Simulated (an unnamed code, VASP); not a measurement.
# Cross-check of C between VASP and the unnamed code, part 3 of 3

Wanted: the spread between two codes on one cell, functional and k mesh. Of the first pair: The structure shown is the end of the unnamed-code relaxation below.

VASP 6.6.1 and the unnamed code.

So far: Starting point; the unnamed code: relaxation, PBEsol with D3(BJ); VASP: single point, PBEsol with D3(BJ), relaxed cell, pair 1; Side by side.

## 6. VASP: single point, PBEsol with D3(BJ), start cell, pair 2

Level of this step: PBEsol with D3(BJ); plane waves and PAW (C) (VASP).

The same cell, functional, mesh and smearing now go to VASP, with its own data sets.

File INCAR:

```
SYSTEM = C
PREC = Accurate
ENCUT = 520
EDIFF = 1E-06
NELM = 120
ISMEAR = 1
SIGMA = 0.2
LREAL = .FALSE.
ALGO = Normal
GGA = PS
IVDW = 12
NBANDS = 48
LORBIT = 11
LWAVE = .FALSE.
LCHARG = .FALSE.
ISIF = 2
LDIPOL = .TRUE.
IDIPOL = 3
DIPOL = 0.5 0.5 0.279
LVHAR = .TRUE.
LASPH = .TRUE.
GGA_COMPAT = .FALSE.
NELMDL = -8
KPAR = 4
```

File POSCAR:

```
C
1.0
    2.4599990000      0.0000000000      0.0000000000
   -1.2299990000      2.1304210000      0.0000000000
    0.0000000000      0.0000000000     70.7000540000
C
16
Direct
    0.0000000000      0.0000000000      0.1131539023
    0.3333333333      0.6666666667      0.1131539023
    0.0000000000      0.0000000000      0.1605373880
    0.6666666667      0.3333333333      0.1605373880
    0.0000000000      0.0000000000      0.2079208738
    0.3333333333      0.6666666667      0.2079208738
    0.0000000000      0.0000000000      0.2553037937
    0.6666666667      0.3333333333      0.2553037937
    0.0000000000      0.0000000000      0.3026872936
    0.3333333333      0.6666666667      0.3026872936
    0.0000000000      0.0000000000      0.3500702136
    0.6666666667      0.3333333333      0.3500702136
    0.0000000000      0.0000000000      0.3974536993
    0.3333333333      0.6666666667      0.3974536993
    0.0000000000      0.0000000000      0.4448371850
    0.6666666667      0.3333333333      0.4448371850
```

File KPOINTS:

```
Automatic mesh
0
Gamma
18 18 1
0 0 0
```

The projector-augmented-wave data sets are C (PBE family, release 64).

Started as:

```
$ mpirun -np 4 vasp_std
```

Numbers of over 12 decimals in the logs are rounded to 6 here.

The program printed:

```text
[banner, memory and clock lines left out]
running    4 mpi-ranks, on    1 nodes
[...]
[... a notice as in an earlier step ...]

 LDA part: xc-table for (Slater+PW92), standard interpolation
 [... a notice as in an earlier step ...]

 POSCAR, INCAR and KPOINTS ok, starting setup
[...]
entering main loop
       N       E                     dE             d eps       ncg     rms          rms(c)
DAV:   1     0.479222417731E+03    0.47922E+03   -0.27256E+04  3680   0.109E+03
DAV:   2    -0.103870329308E+03   -0.58309E+03   -0.54477E+03  5000   0.271E+02
DAV:   3    -0.162275804944E+03   -0.58405E+02   -0.57855E+02  4456   0.881E+01
DAV:   4    -0.163809257199E+03   -0.15335E+01   -0.15278E+01  4704   0.174E+01
[...]
DAV:  26    -0.154279811789E+03   -0.17049E-05   -0.10848E-08  2552   0.439E-04    0.105E-04
DAV:  27    -0.154279813035E+03   -0.12467E-05   -0.38148E-09  2440   0.273E-04    0.825E-05
DAV:  28    -0.154279813236E+03   -0.20012E-06   -0.11227E-10  2568   0.174E-04
   1 F= -.15590527E+03 E0= -.15590438E+03  d E =-.267312E-02
```

Hardware: 4 MPI ranks of AMD EPYC 9R45 (Zen 5), shared host.

OUTCAR, selected parts (step 6):

```text
 Edisp (eV)   -1.62546

  Total       0.13792     0.13792    -0.47828     0.00000     0.00000    -0.00000
  in kB       0.59637     0.59636    -2.06810     0.00000     0.00000    -0.00000
  external pressure =       -0.29 kB  Pullay stress =        0.00 kB

 POSITION                                       TOTAL-FORCE (eV/Angst)
 -----------------------------------------------------------------------------------
      0.00000      0.00000      7.99999        -0.000000     -0.000000      0.014383
      0.00000      1.42028      7.99999        -0.000000     -0.000000     -0.002610
      0.00000      0.00000     11.35000        -0.000000      0.000000      0.001330
      1.23000      0.71014     11.35000         0.000000      0.000000      0.004326
      0.00000      0.00000     14.70002        -0.000000      0.000000      0.002202
      0.00000      1.42028     14.70002        -0.000000     -0.000000      0.000121
      0.00000      0.00000     18.04999        -0.000000      0.000000     -0.001211
      1.23000      0.71014     18.04999         0.000000      0.000000      0.000241
      0.00000      0.00000     21.40001         0.000000      0.000000      0.001211
      0.00000      1.42028     21.40001        -0.000000      0.000000     -0.000241
      0.00000      0.00000     24.74998         0.000000      0.000000     -0.002202
      1.23000      0.71014     24.74998        -0.000000      0.000000     -0.000121
      0.00000      0.00000     28.10000         0.000000      0.000000     -0.001330
      0.00000      1.42028     28.10000        -0.000000     -0.000000     -0.004326
      0.00000      0.00000     31.45001         0.000000      0.000000     -0.014383
      1.23000      0.71014     31.45001         0.000000      0.000000      0.002610
 -----------------------------------------------------------------------------------
    total drift:                               -0.000000     -0.000000      0.000032

  FREE ENERGIE OF THE ION-ELECTRON SYSTEM (eV)
  ---------------------------------------------------
  free  energy   TOTEN  =      -155.9052704290 eV

  energy  without entropy=     -155.9025973064  energy(sigma->0) =     -155.90437939

[... 1 part as in an earlier step ...]

[... 2 further parts left out ...]
[key lines of the parts left out:]
E-fermi :  -0.9369
```

The run ends at a pressure of -0.03 GPa, with forces up to 0.014 eV/Å.

## 7. Side by side

What differs besides the data sets and the points named for the pairs above, as far as they apply: the unnamed code takes its cutoff from its data sets, VASP runs at 520 eV. Total energies have different zeros and are not compared.

Where the cell holds vacuum, a pressure given here is an average over it and none of the material.

## 8. The unnamed code: relaxation, PBEsol with D3(BJ)

This run makes the geometry at which the two programs are then compared.

The structure compared here is the end of the unnamed-code relaxation.

This is the run of step 5 again, met here at its other cell.

## 9. VASP: single point, PBEsol with D3(BJ), relaxed cell, pair 3

The same cell, functional, mesh and smearing now go to VASP, with its own data sets.

INCAR is that of step 6.

File POSCAR:

```
C
1.0
    2.4581170349      0.0000000000      0.0000000000
   -1.2290585175      2.1287917977      0.0000000000
    0.0000000000      0.0000000000     70.7000536000
C
16
Direct
    0.0000000000      0.0000000000      0.1159188879
    0.3333333333      0.6666666667      0.1159106354
    0.0000000000      0.0000000000      0.1627189331
    0.6666666667      0.3333333333      0.1627200356
    0.0000000000      0.0000000000      0.2092851861
    0.3333333333      0.6666666667      0.2092839244
    0.0000000000      0.0000000000      0.2557431489
    0.6666666667      0.3333333333      0.2557439819
    0.0000000000      0.0000000000      0.3022479415
    0.3333333333      0.6666666667      0.3022471085
    0.0000000000      0.0000000000      0.3487059043
    0.6666666667      0.3333333333      0.3487071660
    0.0000000000      0.0000000000      0.3952721573
    0.3333333333      0.6666666667      0.3952710548
    0.0000000000      0.0000000000      0.4420722025
    0.6666666667      0.3333333333      0.4420804550
```

KPOINTS is that of step 6.

Started as:

```
$ mpirun -np 4 vasp_std
```

The program printed:

```text
[... set-up lines as in an earlier step ...]
 entering main loop
       N       E                     dE             d eps       ncg     rms          rms(c)
[... 27 cycles as in an earlier step ...]
   1 F= -.15590751E+03 E0= -.15590664E+03  d E =-.261352E-02
```

Hardware: 4 MPI ranks of AMD EPYC 9R45 (Zen 5), shared host.

OUTCAR, selected parts (step 9):

```text
 Edisp (eV)   -1.65063

[... 6 parts as in an earlier step ...]

[... 1 further part left out ...]
[key lines of the parts left out:]
E-fermi :  -0.9340
```

The run ends at a pressure of 0.28 GPa, with forces up to 6.8e-4 eV/Å.

## 10. Differences

Where the cell holds vacuum, a pressure given here is an average over it and none of the material.

## 11. What came out

```
r.m.s. force difference (single point, PBEsol with D3(BJ), relaxed cell, pair 1) : 0.15 meV/Å
r.m.s. force difference (single point, PBEsol with D3(BJ), start cell, pair 2)   : 0.12 meV/Å
r.m.s. force difference (single point, PBEsol with D3(BJ), relaxed cell, pair 3) : 0.15 meV/Å
```

In words: The r.m.s. force difference is 0.15 meV/Å (single point, PBEsol with D3(BJ), relaxed cell, pair 1), within the 12 meV/Å picked in this series as the mark of a large difference. Pairs 1 and 3 hold one cell, so they aren't independent. Such differences can come from data sets, numerical settings and the points named under the comparisons, not from the functional's error against experiment.

[Lines on the potential files, build, host, timing and source positions are cut from VASP's logs without a mark.]

[Logs are printed without paths, hosts, clocks, repeated set-up lines and the standing remarks that a program may print on its own settings, such as how far it seeks lower states.]

[Hosts, paths, dates, database ids (printed as entryN), source tags and the programs' standing remarks are cut or masked in the printed files.]

[VASP runs that did not converge can be left out without a line of their own.]
